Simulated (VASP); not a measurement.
A 71-atom supercell of ZnO (wurtzite) holds Li on the Zn site with a neighbouring O vacancy in charge state -1. It is relaxed twice, with the total moment held at 0 and at 2 μB. Level of theory: PBE GGA, VASP's PBE PAW potentials (set 64) (plane waves; VASP). Settings: PREC = Normal, LREAL = Auto, ISYM = 0, NELECT = 632.0, EDIFF = 1E-5, 400 eV cut-off, 1×1×1 Γ-centred mesh, Gaussian smearing of 0.050 eV, potentials Zn O Li.

The cell is charged, with a uniform compensating background. The supercell is sampled at Γ alone, which is coarse: total energies, pressure and levels can be off, energies of defects by several tenths of an eV.

Which spin state lies lower, and by how much?

The state with 0 μB lies lower, by 1.34 eV.

The cell is a supercell with a defect, built from ZnO (wurtzite).
